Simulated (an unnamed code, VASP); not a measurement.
# Cross-check of Ni8F (F/Ni(111)) between VASP and the unnamed code, part 3 of 3

One calculation is typed for both programs; each brings its own data sets. How far apart do they land? Of the first pair: The structure shown is the start of the unnamed-code relaxation below; VASP solves that cell, so the two are compared at the walk's first step.

VASP 6.6.1 and the unnamed code.

So far. Step 5 (unnamed code: relaxation, PBE): This is the run of step 2 again, met here at its other cell.

## Step 6: VASP: single point, PBE, relaxed atoms in a fixed cell, pair 2

Level of this step: PBE, spin-polarised from a ferromagnetic start; plane waves and PAW (Ni, F) (VASP).

The same cell, functional, mesh and smearing now go to VASP, with its own data sets.

The input, INCAR:

```
SYSTEM = Ni8F
PREC = Accurate
ENCUT = 520
EDIFF = 1E-06
NELM = 200
ISMEAR = -1
SIGMA = 0.1
LREAL = .FALSE.
ALGO = Normal
GGA = PE
NBANDS = 124
ISPIN = 2
MAGMOM = 0.7 0.72 0.72 0.91 0.71 0.72 0.68 0.83 0.7 0.72 0.72 0.91 0.71 0.72 0.68 0.83 0.1 0.1
LASPH = .TRUE.
LMAXMIX = 4
LORBIT = 11
LWAVE = .FALSE.
LCHARG = .FALSE.
ISIF = 2
LDIPOL = .TRUE.
IDIPOL = 3
DIPOL = 0.5 0.5 0.497
LVHAR = .TRUE.
GGA_COMPAT = .FALSE.
NELMDL = -8
KPAR = 4
```

The input, POSCAR:

```
Ni8F
1.0
    4.9780317395      0.0000000000      0.0000000000
    2.4890158698      4.3111019473      0.0000000000
    0.0000000000      0.0000000000     25.2506310946
Ni F
16 2
Direct
    1.0000000000      0.0000000000      0.3564267351
    0.1666666666      0.1666666667      0.4369107808
    0.3339512237      0.3320975524      0.5161150047
    0.0074000597      0.9851998805      0.5983969060
    1.0000000000      0.5000000000      0.3564267351
    0.1666666666      0.6666666667      0.4369107808
    0.3335336912      0.8329326175      0.5186914531
    0.9994527030      0.5010945940      0.5957133413
    0.5000000000      0.0000000000      0.3564267351
    0.6666666666      0.1666666667      0.4369107808
    0.8339512238      0.3320975524      0.5161150047
    0.5074000597      0.9851998805      0.5983969060
    0.5000000000      0.5000000000      0.3564267351
    0.6666666666      0.6666666667      0.4369107808
    0.8335336912      0.8329326175      0.5186914531
    0.4994527030      0.5010945940      0.5957133413
    0.1530991185      0.1938017629      0.6526001992
    0.6530991185      0.1938017629      0.6526001992
```

The input, KPOINTS:

```
Automatic mesh
0
Gamma
6 6 1
0 0 0
```

PAW data sets: Ni and F (PBE family, release 64).

Launch:

```
mpirun -np 4 vasp_std
```

Output:

```text
[banner, memory and clock lines left out]
running    4 mpi-ranks, on    1 nodes
[...]
[... a notice as in an earlier step ...]

 LDA part: xc-table for (Slater+PW92), standard interpolation
 POSCAR, INCAR and KPOINTS ok, starting setup
[...]
entering main loop
       N       E                     dE             d eps       ncg     rms          rms(c)
DAV:   1     0.148925901052E+04    0.14893E+04   -0.75595E+04  6448   0.150E+03
DAV:   2     0.118948109051E+03   -0.13703E+04   -0.12728E+04  6464   0.347E+02
DAV:   3    -0.913364899799E+02   -0.21028E+03   -0.18587E+03  7432   0.159E+02
DAV:   4    -0.108282814138E+03   -0.16946E+02   -0.16663E+02  7064   0.465E+01
[...]
DAV:  62    -0.916912026534E+02   -0.26707E-05   -0.36167E-08  4300   0.143E-03    0.219E-03
DAV:  63    -0.916912045247E+02   -0.18713E-05   -0.23795E-08  4248   0.761E-04    0.165E-03
DAV:  64    -0.916912041341E+02    0.39063E-06   -0.16111E-08  4180   0.929E-04
   1 F= -.91691204E+02 E0= -.91244075E+02  d E =-.894259E+00  mag=    11.3143
```

OUTCAR, selected parts (step 6):

```text
  Total        1.8216602     -1.2449628     -1.1380511     -0.0000000     -0.0538279     -0.0000000
  in kB        5.3859181     -3.6808555     -3.3647606     -0.0000000     -0.1591475     -0.0000000
  external PRESSURE =      -0.5532326 kB  Pullay stress =       0.0000000 kB

 POSITION                                       TOTAL-FORCE (eV/Angst)
 -----------------------------------------------------------------------------------
      0.00000      0.00000      9.00000        -0.000000     -0.012301      0.163180
      1.24451      0.71852     11.03227        -0.000000     -0.052608     -0.184078
      2.48902      1.43171     13.03223        -0.000000     -0.006785     -0.003002
      2.48902      4.24730     15.10990        -0.000000     -0.005112     -0.006760
      1.24451      2.15555      9.00000         0.000000      0.008389      0.125995
      2.48902      2.87407     11.03227         0.000000      0.058054     -0.103949
      3.73352      3.59086     13.09729         0.000000      0.000864     -0.007374
      6.22254      2.16027     15.04214         0.000000      0.036802     -0.023300
      2.48902      0.00000      9.00000        -0.000000     -0.012301      0.163180
      3.73352      0.71852     11.03227        -0.000000     -0.052608     -0.184078
      4.97803      1.43171     13.03223        -0.000000     -0.006785     -0.003002
      4.97803      4.24730     15.10990        -0.000000     -0.005112     -0.006760
      3.73352      2.15555      9.00000         0.000000      0.008389      0.125995
      4.97803      2.87407     11.03227         0.000000      0.058054     -0.103949
[...]
-----------------------------------------------------------------------------------
    total drift:                               -0.000003     -0.000374     -0.006294

  FREE ENERGIE OF THE ION-ELECTRON SYSTEM (eV)
  ---------------------------------------------------
  free  energy   TOTEN  =       -91.6912041341 eV

  energy  without entropy=      -90.7969448951  energy(sigma->0) =      -91.24407451

 magnetization (x)
# of ion       s       p       d       tot
------------------------------------------
    1       -0.007  -0.023   0.689   0.659
    2       -0.007  -0.024   0.707   0.676
    3       -0.005  -0.026   0.709   0.677
    4       -0.007  -0.021   0.907   0.879
    5       -0.005  -0.023   0.699   0.671
    6       -0.006  -0.025   0.704   0.673
    7       -0.008  -0.024   0.663   0.630
    8       -0.011  -0.025   0.837   0.801
    9       -0.007  -0.023   0.689   0.659
   10       -0.007  -0.024   0.707   0.676
   11       -0.005  -0.026   0.709   0.677
   12       -0.007  -0.021   0.907   0.879
   13       -0.005  -0.023   0.699   0.671
[...]
--------------------------------------------------
tot         -0.107  -0.197  11.830  11.526

[... 2 parts as in an earlier step ...]

[... 1 further part left out ...]
[key lines of the parts left out:]
E-fermi :  -0.6240
```

## Step 7: Comparison

What differs besides the data sets and the points named for the pairs above, as far as they apply: the data sets hold 302 valence electrons in the unnamed code (on its default PAW (the set named soft_2) files) and 174 in VASP; site moments are counted in spheres of each program's own size. Total energies have different zeros and are not compared.

Both answers:

```
                                   quantity  unnamed  VASP  difference
                          total moment (μB)   11.50  11.31       +0.19
                         moment on Ni4 (μB)    0.91   0.88       +0.03
                        moment on Ni12 (μB)    0.91   0.88       +0.03
                        moment on Ni16 (μB)    0.83   0.80       +0.03
                         moment on Ni8 (μB)    0.83   0.80       +0.03
                         moment on Ni3 (μB)    0.72   0.68       +0.04
                        moment on Ni11 (μB)    0.72   0.68       +0.04
                        moment on Ni10 (μB)    0.72   0.68       +0.04
                         moment on Ni2 (μB)    0.72   0.68       +0.04
 work function, lower of the two faces (eV)    5.07   5.05       +0.02
work function, higher of the two faces (eV)    6.44   6.52       -0.08
```

Forces on 10 of the 18 atoms, those with the largest forces and the largest differences (eV/Å; atoms numbered as in POSCAR):

| atom | unnamed code x, y, z | VASP x, y, z |
| --- | --- | --- |
| Ni1 | 0.000, -0.014, 0.163 | 0.000, -0.012, 0.163 |
| Ni2 | 0.000, -0.052, -0.184 | 0.000, -0.053, -0.184 |
| Ni5 | 0.000, 0.009, 0.127 | 0.000, 0.008, 0.126 |
| Ni8 | 0.000, 0.009, -0.008 | 0.000, 0.037, -0.023 |
| Ni9 | 0.000, -0.014, 0.163 | 0.000, -0.012, 0.163 |
| Ni10 | 0.000, -0.052, -0.184 | 0.000, -0.053, -0.184 |
| Ni13 | 0.000, 0.009, 0.127 | 0.000, 0.008, 0.126 |
| Ni14 | 0.000, 0.058, -0.104 | 0.000, 0.058, -0.104 |
| Ni16 | 0.000, 0.009, -0.008 | 0.000, 0.037, -0.023 |
| F18 | 0.000, -0.013, 0.018 | 0.000, -0.027, 0.039 |

The forces differ by 8.4 meV/Å r.m.s., which is 13.9 % of the r.m.s. force of 0.060 eV/Å (both taken over all components). Where the cell holds vacuum, a pressure given here is an average over it and none of the material.

## Step 8: Outcome

```yaml
r_m_s_force_difference_single_point_pbe_start_cell_pair_1: 2.6 % of the r.m.s. force
r_m_s_force_difference_single_point_pbe_relaxed_atoms_in_a_fixed_cell_pair_2: 8.4 meV/Å
```

What this shows: The r.m.s. force difference is 2.6 % of the r.m.s. force (single point, PBE, start cell, pair 1), within the 3 % picked in this series as the mark of a large difference. The data sets hold unlike numbers of valence electrons (302 in the unnamed code and 174 in VASP), so part of the differences may come from the potentials. How closely two codes agree says nothing of how well the functional describes the real material.

[Lines on the potential files, build, host, timing and source positions are cut from VASP's logs without a mark.]

[Logs are printed without paths, hosts, clocks, repeated set-up lines and the standing remarks that a program may print on its own settings, such as how far it seeks lower states.]

[Hosts, paths, dates, database ids (printed as entryN), source tags and the programs' standing remarks are cut or masked in the printed files.]

[VASP runs that did not converge can be left out without a line of their own.]
